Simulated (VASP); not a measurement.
The input files of a VASP run:

KPOINTS:
```
Regular mesh
0
Gamma
8 8 8
```

### INCAR
```
# general
SYSTEM  = Sn
PREC    = Accurate
ENCUT   = 500
LREAL   = .FALSE.   # projection in real space or not
LASPH   = .TRUE.   # aspherical one-centre terms

# electronic loop
EDIFF   = 1E-6   # SCF stop (eV)
NELM    = 100
ALGO    = Normal   # blocked Davidson
LMAXMIX = 4   # l cut-off of mixed one-centre charges
LMIXTAU = .TRUE.

# smearing
ISMEAR  = 0   # Gaussian
SIGMA   = 0.05

# functional
METAGGA = R2SCAN

# ions
IBRION  = 2
NSW     = 40   # most ionic steps
ISIF    = 3   # ions, shape and volume
EDIFFG  = -0.02
PSTRESS = 300

# output
LWAVE   = .FALSE.
LCHARG  = .FALSE.
```

### POSCAR
```
Sn
1.0
  0.0000000000   3.0164566432   3.0164566432
  3.0164566432   0.0000000000   3.0164566432
  3.0164566432   3.0164566432   0.0000000000
Sn
2
Cartesian
  0.0000000000   0.0000000000   0.0000000000
  1.5082283216   1.5082283216   1.5082283216
```

POTCAR, in this order: Sn_d (PBE.64 set). Program: vasp_std.

### Question
Write an equivalent input for the unnamed code.

### Answer
One equivalent input (not run):
Unnamed-code input:
```yaml
crystal:
  lattice:
    - [0.0000000, 3.0164566, 3.0164566]
    - [3.0164566, 0.0000000, 3.0164566]
    - [3.0164566, 3.0164566, 0.0000000]
  atoms:
    - { symbol: Sn, position: [0.0000000, 0.0000000, 0.0000000] }
    - { symbol: Sn, position: [0.2500000, 0.2500000, 0.2500000] }
kpoints:
  mp_grid: { grid: [8, 8, 8] }
hamiltonian:
  xc: r2scan
  pseudopotentials: { kind: paw }
scf:
  occupations: { method: gaussian, width: 0.05 }
  max_iter: 100
relax:
  max_steps: 40
  f_tol: 0.02
  cell: { p_target: 30 }
output: { forces: true, stress: true, eigenvalues: true }
```
What does not carry over: each code has its own PAW files, so the cut-off isn't converted (ENCUT is set for VASP's; basis.ecutwfc is left out, and the unnamed code then takes the one that its files recommend); the unnamed code stops its SCF on the density residual and VASP on the energy change (EDIFF).

The crystal is Sn in the diamond structure, grey tin, stable below 13 °C at ambient pressure. This run relaxes it under an external pressure of 30 GPa, where real tin takes denser structures, so the compressed cell is hypothetical. Symmetry was kept, so distortions that lower it aren't found.
